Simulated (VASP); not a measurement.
A run of VASP 6.6.1:

The input INCAR:

```
  PREC = Accurate
  ENCUT = 520
  EDIFF = 1E-7
  ISMEAR = 0
  SIGMA = 0.1
  LREAL = False
  LASPH = True
  NELM = 100
  ALGO = Fast
  ISIF = 2
  LWAVE = False
  LCHARG = False
  GGA = PE
  NBANDS = 49
```

KPOINTS

```
regular mesh
0
Gamma
  8 8 8
```

Contents of POSCAR:

```
Cu6Ru
1.0
   -3.4347030166      3.4347030166      3.4347030166
    3.4347030166     -3.4347030166      3.4347030166
    3.4347030166      3.4347030166     -3.4347030166
Cu Ru
6 1
Direct
    0.0000000000      0.3366086653      0.3366086653
    0.0000000000      0.6633913347      0.6633913347
    0.3366086653      0.0000000000      0.3366086653
    0.6633913347      0.0000000000      0.6633913347
    0.3366086653      0.3366086653      0.0000000000
    0.6633913347      0.6633913347      0.0000000000
    0.0000000000      0.0000000000      0.0000000000
```

Potentials or basis: VASP PAW PBE potentials, release 64 (Cu, Ru_pv).

Run with:

```sh
$ cat potpaw_PBE.64/Cu/POTCAR potpaw_PBE.64/Ru_pv/POTCAR > POTCAR
$ mpirun -np 1 vasp_std > vasp.out
```

Hardware: 1 thread of AMD EPYC 7R13 Processor (Zen 3), on a shared host.

Task: How long does it take, and how much memory?

Result: Run time: 10 min on 1 thread of AMD EPYC 7R13 Processor (Zen 3), on a shared host, peak memory 0.39 GiB. Counts: scf iterations 21, k points 29.
